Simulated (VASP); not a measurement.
VASP runs on Os (hcp) share one base input (PBE GGA, plane waves, VASP's PBE PAW potentials (set 64)) and change the settings named in each case.

KPOINTS:
```
K-points
0
gamma
14 14 8
0 0 0
```

**INCAR**
```
! general
SYSTEM  = Os
PREC    = Accurate
ENCUT   = 400
LREAL   = .False.   ! projection in real space or not
LASPH   = .True.   ! aspherical one-centre terms

! electronic loop
EDIFF   = 1E-6
NELM    = 100
ALGO    = Normal   ! blocked Davidson
LMAXMIX = 6   ! l cut-off of mixed one-centre charges

! smearing
ISMEAR  = 1   ! Methfessel-Paxton
SIGMA   = 0.1

! functional
GGA     = PE

! ions
ISIF    = 2

! output
LWAVE   = .False.
LCHARG  = .False.
```

**POSCAR**
```
Os
1
    1.3592300000    -2.3092790000     0.0000000000
    1.3592300000     2.3092790000     0.0000000000
    0.0000000000     0.0000000000     4.4433190000
Os
2
Direct
  0.3333330000   0.6666670000   0.2500000000
  0.6746950000   0.3413610000   0.7500000000
```

POTCAR, in this order: Os (PBE.64 set). Program: vasp_std.

| change | E(σ→0) (eV/atom) | pressure (GPa) |
|---|---|---|
| base run | -11.1942 | 10.19 |
| ENCUT = 520, POTCAR Os_pv (PBE.64 set) | -11.1701 | … |
| ENCUT = 520 | -11.1949 | 10.24 |
| ENCUT = 800 | -11.1955 | 10.43 |

### Question
Complete the blanks.

### Answer

- ENCUT = 520, POTCAR Os_pv (PBE.64 set), pressure (GPa): 12.84

Energies of different potentials or functionals have different zeros. Unless said otherwise, spin-orbit coupling is left out, though it shifts the bands of the heavy elements here. The base run's pressure lies -0.24 GPa from that at 800 eV, where the FFT grid is finer too.

Left out are runs that ran out of time, are held back, or changed the cell or the kind of run, fixed moments of cells without a moment, rows past the twelfth, gaps on odd meshes, pressures of charged cells and columns that move by less than the noise.

The compound is Os in the hcp structure. The cell was not relaxed at this level, it is distorted from the ideal structure.
